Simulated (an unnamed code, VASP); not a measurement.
# Mg2BeN2: VASP beside the unnamed code, part 3 of 3

Wanted: the spread between two codes on one cell, functional and k mesh. The cell is generated by rule, not measured, and may not be a known phase. The cell is taken from a series of runs on this material, whose earlier steps may have relaxed, scaled, displaced or heated it; both programs get it as it stands.

VASP 6.6.1 and the unnamed code.

So far: The starting structure; the unnamed code: zone-centre phonons, PBEsol; VASP: zone-centre phonons, PBEsol.

## 3. VASP: zone-centre phonons, PBEsol (continued)

Level of this step: PBEsol; plane waves and PAW (Be, Mg, N); invented cell (VASP).

Numbers of over 12 decimals in the logs are rounded to 6 here.

From OUTCAR (step 3):

```text
ion  position               nearest neighbor table
   1  0.000  0.000  0.000-   2 2.51   3 2.51   3 2.51   2 2.51   3 2.51   2 2.51
   2  0.333  0.667  0.687-   5 2.00   5 2.00   5 2.00   4 2.40   1 2.51   1 2.51   1 2.51   4 2.69
                             3 2.72   3 2.72   3 2.72
   3  0.667  0.333  0.313-   4 2.00   4 2.00   4 2.00   5 2.40   1 2.51   1 2.51   1 2.51   5 2.69
                             2 2.72   2 2.72   2 2.72
   4  0.333  0.667  0.216-   3 2.00   3 2.00   3 2.00   2 2.40   2 2.69
   5  0.667  0.333  0.784-   2 2.00   2 2.00   2 2.00   3 2.40   3 2.69

  LATTYP: Found a hexagonal cell.
 ALAT       =     3.3580224891
 C/A-ratio  =     1.5150457955

 Subroutine GETGRP returns: Found 12 space group operations
 (whereof 12 operations were pure point group operations)

The static configuration has the point symmetry D_3d.

 Found     62 irreducible k-points:

   k-points           NKPTS =     62   k-points in BZ     NKDIM =     62   number of bands    NBANDS=     14

   dimension x,y,z NGX =    28 NGY =   28 NGZ =   42
   dimension x,y,z NGXF=    56 NGYF=   56 NGZF=   84

   ENCUT  =  600.0 eV  44.10 Ry    6.64 a.u.   6.71  6.71 10.16*2*pi/ulx,y,z

   NELECT =      16.0000    total number of electrons

 k-points in reciprocal lattice and weights: Automatic mesh
   0.00000000  0.00000000  0.00000000       0.002
   0.11111111  0.00000000  0.00000000       0.012
   0.22222222  0.00000000  0.00000000       0.012
   0.33333333  0.00000000  0.00000000       0.012
   0.44444444  0.00000000  0.00000000       0.012
   0.11111111  0.11111111  0.00000000       0.012
   0.22222222  0.11111111  0.00000000       0.025
   0.33333333  0.11111111  0.00000000       0.025
   0.44444444  0.11111111  0.00000000       0.012
[...]
0.33333333  0.22222222  0.50000000       0.025
   0.33333333  0.33333333  0.50000000       0.004

 average (electrostatic) potential at core
       1 -35.6152       2 -34.6815       3 -34.6815       4 -62.4550       5 -62.4550

 Eigenvectors and eigenvalues of the dynamical matrix
 ----------------------------------------------------

   1 f  =   18.336588 THz   115.212183 2PiTHz  611.642754 cm-1    75.834002 meV
             X         Y         Z           dx          dy          dz
      0.000000  0.000000  0.000000     0.000000    0.000000   -0.000000
     -0.000002  1.938755  3.497668    -0.372714    0.232007    0.000000
      1.679010  0.969379  1.589890     0.372714   -0.232007    0.000000
     -0.000002  1.938755  1.100736    -0.470584    0.292929    0.000000
      1.679010  0.969379  3.986821     0.470584   -0.292929    0.000000

   2 f  =   18.336588 THz   115.212183 2PiTHz  611.642754 cm-1    75.834002 meV
             X         Y         Z           dx          dy          dz
      0.000000  0.000000  0.000000     0.000000    0.000000    0.000000
     -0.000002  1.938755  3.497668    -0.232007   -0.372714   -0.000000
      1.679010  0.969379  1.589890     0.232007    0.372714   -0.000000
     -0.000002  1.938755  1.100736    -0.292929   -0.470584   -0.000000
      1.679010  0.969379  3.986821     0.292929    0.470584   -0.000000

   3 f  =   18.320766 THz   115.112768 2PiTHz  611.114975 cm-1    75.768566 meV
             X         Y         Z           dx          dy          dz
      0.000000  0.000000  0.000000    -0.180570    0.112400    0.000000
     -0.000002  1.938755  3.497668     0.388508   -0.241836   -0.000000
      1.679010  0.969379  1.589890     0.388508   -0.241836   -0.000000
     -0.000002  1.938755  1.100736    -0.439461    0.273553   -0.000000
      1.679010  0.969379  3.986821    -0.439461    0.273553    0.000000

   4 f  =   18.320766 THz   115.112768 2PiTHz  611.114975 cm-1    75.768566 meV
             X         Y         Z           dx          dy          dz
      0.000000  0.000000  0.000000     0.112400    0.180570    0.000000
     -0.000002  1.938755  3.497668    -0.241836   -0.388508   -0.000000
      1.679010  0.969379  1.589890    -0.241836   -0.388508   -0.000000
     -0.000002  1.938755  1.100736     0.273553    0.439461   -0.000000
      1.679010  0.969379  3.986821     0.273553    0.439461    0.000000

   5 f  =   17.049405 THz   107.124571 2PiTHz  568.706936 cm-1    70.510642 meV
             X         Y         Z           dx          dy          dz
      0.000000  0.000000  0.000000     0.000000    0.000000   -0.932098
     -0.000002  1.938755  3.497668    -0.000000   -0.000000    0.252853
      1.679010  0.969379  1.589890     0.000000   -0.000000    0.252853
     -0.000002  1.938755  1.100736    -0.000000    0.000000    0.040769
      1.679010  0.969379  3.986821     0.000000    0.000000    0.040769

   6 f  =   14.705615 THz    92.398101 2PiTHz  490.526500 cm-1    60.817507 meV
             X         Y         Z           dx          dy          dz
      0.000000  0.000000  0.000000     0.000000    0.000000   -0.000000
     -0.000002  1.938755  3.497668    -0.000000   -0.000000    0.327449
      1.679010  0.969379  1.589890     0.000000   -0.000000   -0.327449
     -0.000002  1.938755  1.100736     0.000000    0.000000    0.626719
      1.679010  0.969379  3.986821    -0.000000    0.000000   -0.626719

   7 f  =    8.898885 THz    55.913341 2PiTHz  296.834839 cm-1    36.802813 meV
             X         Y         Z           dx          dy          dz
      0.000000  0.000000  0.000000    -0.000000    0.000000    0.000000
     -0.000002  1.938755  3.497668     0.000000   -0.000000    0.626719
      1.679010  0.969379  1.589890    -0.000000   -0.000000   -0.626719
     -0.000002  1.938755  1.100736    -0.000000   -0.000000   -0.327449
      1.679010  0.969379  3.986821     0.000000    0.000000    0.327449

   8 f  =    7.953314 THz    49.972143 2PiTHz  265.293985 cm-1    32.892247 meV
             X         Y         Z           dx          dy          dz
      0.000000  0.000000  0.000000    -0.000000   -0.000000    0.000000
     -0.000002  1.938755  3.497668     0.470584   -0.292929   -0.000000
      1.679010  0.969379  1.589890    -0.470584    0.292929    0.000000
     -0.000002  1.938755  1.100736    -0.372714    0.232007    0.000000
      1.679010  0.969379  3.986821     0.372714   -0.232007   -0.000000

   9 f  =    7.953314 THz    49.972143 2PiTHz  265.293985 cm-1    32.892247 meV
             X         Y         Z           dx          dy          dz
      0.000000  0.000000  0.000000    -0.000000    0.000000    0.000000
     -0.000002  1.938755  3.497668    -0.292929   -0.470584    0.000000
      1.679010  0.969379  1.589890     0.292929    0.470584    0.000000
     -0.000002  1.938755  1.100736     0.232007    0.372714    0.000000
      1.679010  0.969379  3.986821    -0.232007   -0.372714    0.000000

  10 f  =    0.005388 THz     0.033851 2PiTHz    0.179711 cm-1     0.022281 meV
             X         Y         Z           dx          dy          dz
      0.000000  0.000000  0.000000    -0.000000    0.000000    0.324647
     -0.000002  1.938755  3.497668    -0.000000    0.000000    0.533300
      1.679010  0.969379  1.589890    -0.000000    0.000000    0.533300
     -0.000002  1.938755  1.100736    -0.000000    0.000000    0.403600
      1.679010  0.969379  3.986821    -0.000000    0.000000    0.403600

  11 f  =    0.002289 THz     0.014384 2PiTHz    0.076360 cm-1     0.009467 meV
             X         Y         Z           dx          dy          dz
      0.000000  0.000000  0.000000     0.094339    0.310049   -0.000000
     -0.000002  1.938755  3.497668     0.155101    0.509745   -0.000000
      1.679010  0.969379  1.589890     0.155101    0.509745   -0.000000
     -0.000002  1.938755  1.100736     0.117736    0.386945   -0.000000
      1.679010  0.969379  3.986821     0.117736    0.386945   -0.000000

  12 f  =    0.002289 THz     0.014384 2PiTHz    0.076360 cm-1     0.009467 meV
             X         Y         Z           dx          dy          dz
      0.000000  0.000000  0.000000    -0.310049    0.094339   -0.000000
     -0.000002  1.938755  3.497668    -0.509745    0.155101   -0.000000
      1.679010  0.969379  1.589890    -0.509745    0.155101   -0.000000
     -0.000002  1.938755  1.100736    -0.386945    0.117736   -0.000000
      1.679010  0.969379  3.986821    -0.386945    0.117736   -0.000000

  13 f/i=    4.048415 THz    25.436939 2PiTHz  135.040574 cm-1    16.742890 meV
             X         Y         Z           dx          dy          dz
      0.000000  0.000000  0.000000    -0.000000    0.000000   -0.160619
     -0.000002  1.938755  3.497668    -0.000000    0.000000   -0.389430
      1.679010  0.969379  1.589890    -0.000000    0.000000   -0.389430
     -0.000002  1.938755  1.100736    -0.000000    0.000000    0.579176
      1.679010  0.969379  3.986821    -0.000000    0.000000    0.579176

  14 f/i=    6.062027 THz    38.088836 2PiTHz  202.207439 cm-1    25.070516 meV
             X         Y         Z           dx          dy          dz
      0.000000  0.000000  0.000000     0.487130    0.782582   -0.000000
     -0.000002  1.938755  3.497668    -0.043192   -0.069389   -0.000000
      1.679010  0.969379  1.589890    -0.043192   -0.069389   -0.000000
     -0.000002  1.938755  1.100736    -0.138263   -0.222121   -0.000000
      1.679010  0.969379  3.986821    -0.138263   -0.222121   -0.000000

  15 f/i=    6.062027 THz    38.088836 2PiTHz  202.207439 cm-1    25.070516 meV
             X         Y         Z           dx          dy          dz
      0.000000  0.000000  0.000000    -0.782582    0.487130    0.000000
     -0.000002  1.938755  3.497668     0.069389   -0.043192    0.000000
      1.679010  0.969379  1.589890     0.069389   -0.043192    0.000000
     -0.000002  1.938755  1.100736     0.222121   -0.138263   -0.000000
      1.679010  0.969379  3.986821     0.222121   -0.138263   -0.000000

 MACROSCOPIC STATIC DIELECTRIC TENSOR IONIC CONTRIBUTION
 ------------------------------------------------------
           2.238363    -0.000000     0.000000
          -0.000000     2.238363     0.000000
           0.000000     0.000000     0.028231
 ------------------------------------------------------

 ELASTIC MODULI CONTR FROM IONIC RELAXATION (kBar)
 Direction    XX          YY          ZZ          XY          YZ          ZX
 --------------------------------------------------------------------------------
 XX       -1745.8363   1369.4385     79.5780      0.0000    681.8174     -0.0016
 YY        1369.4385  -1745.8363     79.5780      0.0000   -681.8174      0.0016
 ZZ          79.5780     79.5780    -42.6968     -0.0000     -0.0000     -0.0000
 XY           0.0000      0.0000     -0.0000  -1557.6374      0.0016    677.7277
 YZ         681.8174   -681.8174     -0.0000      0.0016   -298.9355      0.0000
 ZX          -0.0016      0.0016     -0.0000    677.7277      0.0000   -295.8488
 --------------------------------------------------------------------------------

 PIEZOELECTRIC TENSOR IONIC CONTR  for field in x, y, z        (C/m^2)
          XX          YY          ZZ          XY          YZ          ZX
  --------------------------------------------------------------------------------
  x    -0.00000     0.00000    -0.00000     0.00000     0.00000    -0.00000
  y     0.00000    -0.00000     0.00000     0.00000    -0.00000    -0.00000
  z    -0.00000     0.00000    -0.00000    -0.00000     0.00000     0.00000
```

With imaginary modes the cell is no minimum, so the ionic parts of its dielectric, piezoelectric and elastic tensors have no meaning.

## 4. Differences

Known differences besides the potentials themselves: fixed occupations in the unnamed code, narrow Gaussian smearing in VASP; VASP's response is taken on the typed mesh, the unnamed code refines its own for the field response alone; the data sets hold 32 valence electrons in the unnamed code (on its default PAW (the set named soft_2) files) and 16 in VASP; the cutoff is 420 eV in the unnamed code and 600 eV in VASP; the unnamed code makes its cores anew for this functional, VASP keeps those of its PBE data sets. Total energies have different zeros and are not compared.

Compared:

| quantity | unnamed code | VASP | difference |
| --- | --- | --- | --- |
| ε∞ xx | 6.21 | 6.15 | +0.98 % |
| ε∞ yy | 6.21 | 6.15 | +0.98 % |
| ε∞ zz | 7.07 | 7.18 | -1.51 % |
| Born charge of Be1 (mean of the diagonal) (e) | 2.37 | 2.35 | +0.02 |
| Born charge of Mg2 (mean of the diagonal) (e) | 1.74 | 1.74 | 0.00 |
| Born charge of N4 (mean of the diagonal) (e) | -2.93 | -2.92 | -0.01 |
| optical mode 1 to 2 (imaginary, printed as negative) (cm⁻¹) | -212.5 | -202.2 | -10.3 |
| optical mode 3 (imaginary, printed as negative) (cm⁻¹) | -138.3 | -135.0 | -3.2 |
| optical mode 4 to 5 (cm⁻¹) | 263.1 | 265.3 | -0.83 % |
| optical mode 6 (cm⁻¹) | 295.5 | 296.8 | -0.45 % |
| optical mode 7 (cm⁻¹) | 488.1 | 490.5 | -0.49 % |
| optical mode 8 (cm⁻¹) | 565.2 | 568.7 | -0.61 % |
| optical mode 9 to 10 (cm⁻¹) | 605.6 | 611.1 | -0.90 % |
| optical mode 11 to 12 (cm⁻¹) | 605.7 | 611.6 | -0.97 % |

Modes are paired by rising frequency, not by their patterns, so a pair may set unlike modes beside each other; they are those without the splitting of longitudinal modes.

## 5. What came out

```
r.m.s. difference of the optical zone-centre modes, each program's sorted by frequency (zone-centre phonons, PBEsol) : 5.7 cm⁻¹
difference in ε∞ zz (zone-centre phonons, PBEsol)                                                                    : -1.5 %
```

**Reading.** The r.m.s. difference of the optical zone-centre modes, each program's sorted by frequency is 5.7 cm⁻¹ (zone-centre phonons, PBEsol). The data sets hold unlike numbers of valence electrons (32 in the unnamed code and 16 in VASP), so part of the differences may come from the potentials. Among the rows given in per cent, the largest difference of the zone-centre phonons, PBEsol pair is in ε∞ zz, -1.5 %. Such differences can come from data sets, numerical settings and the points named under the comparisons, not from the functional's error against experiment.

Measured cost of the runs behind these results (PBEsol, Mg2BeN2, 5 atoms, k-mesh 9×9×6), on shared hosts:

| program | run | cutoff | hardware | wall time |
| --- | --- | --- | --- | --- |
| VASP | DFPT phonons and dielectric response | 600 eV | 2 MPI ranks of Intel Xeon Platinum 8488C (Sapphire Rapids) | not given |
| unnamed code | DFPT phonons and Raman tensors | 420 eV | 8 threads of Arm Neoverse V2 | 3.9 min |

[Lines on the potential files, build, host, timing and source positions are cut from VASP's logs without a mark.]

[Logs are printed without paths, hosts, clocks, repeated set-up lines and the standing remarks that a program may print on its own settings, such as how far it seeks lower states.]

[Hosts, paths, dates, database ids (printed as entryN), source tags and the programs' standing remarks are cut or masked in the printed files.]

[VASP runs that did not converge can be left out without a line of their own.]
